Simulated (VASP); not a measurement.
Level of theory: PBE GGA, VASP's PBE PAW potentials (set 64) (plane waves; VASP).

Input for VASP

### POSCAR
```
TlBr
4.06980
  1.0000000000   0.0000000000   0.0000000000
  0.0000000000   1.0000000000   0.0000000000
  0.0000000000   0.0000000000   1.0000000000
Tl Br
1 1
Cart
  0.0000000000   0.0000000000   0.0000000000
  0.5000000000   0.5000000000   0.5000000000
```

**INCAR**
```
ALGO  =  Normal
EDIFF  =  1E-6
ENCUT  =  400
GGA  =  PE
ISIF  =  2
ISMEAR  =  0
LASPH  =  .TRUE.
LCHARG  =  .FALSE.
LMAXMIX  =  4
LREAL  =  .FALSE.
LWAVE  =  .FALSE.
NELM  =  100
PREC  =  Accurate
SIGMA  =  0.05
SYSTEM  =  TlBr
```

File KPOINTS:
```
Automatic mesh
0
Gamma
4 4 4
0 0 0
```

POTCAR, in this order: Tl_d Br (PBE.64 set). Program: vasp_std.

Gaps are read on the run's mesh, which can miss a band edge. Unless said otherwise, spin-orbit coupling is left out, though it shifts the bands of the heavy elements here.

Q: What does the run give for the energy per atom (σ→0), band gap (on the k-mesh)?

A: 
| Property | Result |
|---|---|
| energy per atom (σ→0) | -2.768 eV/atom |
| band gap (on the k-mesh) | 2.02 eV |

### OSZICAR
```
...
DAV:   6    -0.556773517206E+01    0.28623E+00   -0.49844E-01   312   0.371E+00    0.146E+00
DAV:   7    -0.553510008224E+01    0.32635E-01   -0.15380E-01   292   0.184E+00    0.819E-01
DAV:   8    -0.553569525788E+01   -0.59518E-03   -0.18162E-02   286   0.974E-01    0.132E-01
DAV:   9    -0.553560535788E+01    0.89900E-04   -0.14298E-03   348   0.207E-01    0.827E-02
DAV:  10    -0.553577136259E+01   -0.16600E-03   -0.31179E-04   280   0.104E-01    0.192E-02
DAV:  11    -0.553576978315E+01    0.15794E-05   -0.27704E-05   328   0.382E-02    0.533E-03
DAV:  12    -0.553577056468E+01   -0.78153E-06   -0.27360E-06   278   0.102E-02
   1 F= -.55357706E+01 E0= -.55357706E+01  d E =-.451809E-11
```

The compound is TlBr in the CsCl type structure. The cell was not relaxed at this level. The run is one of a series of settings (KPOINTS 4×4×4 Γ-centred mesh against the base run), some of them coarse on purpose.
